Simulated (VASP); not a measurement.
Entries from a set of simulations; values are calculated unless marked as measured.

```json
{"subject": "A slab model of Ti2CS2 MXene bilayer, AB", "lattice_ang": [[3.1571, 0.0, 0.0], [-1.5785, 2.7341, 0.0], [0.0, 0.0, 32.817]], "atoms": [["S", 0.3333, 0.6667, 0.28], ["S", 0.6667, 0.3333, 0.4482], ["S", 0.6667, 0.3333, 0.5518], ["S", 0.0, 0.0, 0.72], ["Ti", 0.6667, 0.3333, 0.3273], ["Ti", 0.3333, 0.6667, 0.4011], ["Ti", 0.0, 0.0, 0.5989], ["Ti", 0.6667, 0.3333, 0.6727], ["C", 0.0, 0.0, 0.3641], ["C", 0.3333, 0.6667, 0.6359]], "method": "PBE with D3(BJ), no spin polarisation; plane waves and PAW (S, Ti, C) (and 1 further level or step)", "program": "VASP 6.6.1", "settings_of_one_run": "PAW datasets (S, Ti, C), PAW release PBE 64, 12×12×1 k-mesh, ENCUT 520 eV, ISMEAR -1, SIGMA 0.05 eV", "notes": "Values taken over the cell’s volume include its vacuum.", "results": {"work_function_of_the_slab": "6.08 eV", "polarisability_per_area_of_the_slab_or_monolayer": "1.30 Å"}}
```

Measured cost of this study's runs, whether or not they are used above (VASP, PBE+D3(BJ), Ti2CS2, 10 atoms, k-mesh 12×12×1, cutoff 520 eV), all on 4 MPI ranks of AMD EPYC 7R43 (Zen 3), shared host:

| run | runs | wall time |
| --- | --- | --- |
| cell relaxation | 1 | 5.2 min |
| SCF and DOS | 1 | 82 s |
| SCF | 2 | 1.7 to 2 min each |

[Lines on the potential files, build, host, timing and source positions are cut from VASP's logs without a mark.]

[Logs are printed without paths, hosts, clocks, repeated set-up lines and the standing remarks that a program may print on its own settings, such as how far it seeks lower states.]

[Hosts, paths, dates, database ids (printed as entryN), source tags and the programs' standing remarks are cut or masked in the printed files.]

[In band tables of VASP the shares of atoms and orbitals are scaled to a sum of 1 inside the atoms' spheres.]

[Runs that stopped without an error message from VASP are left out.]
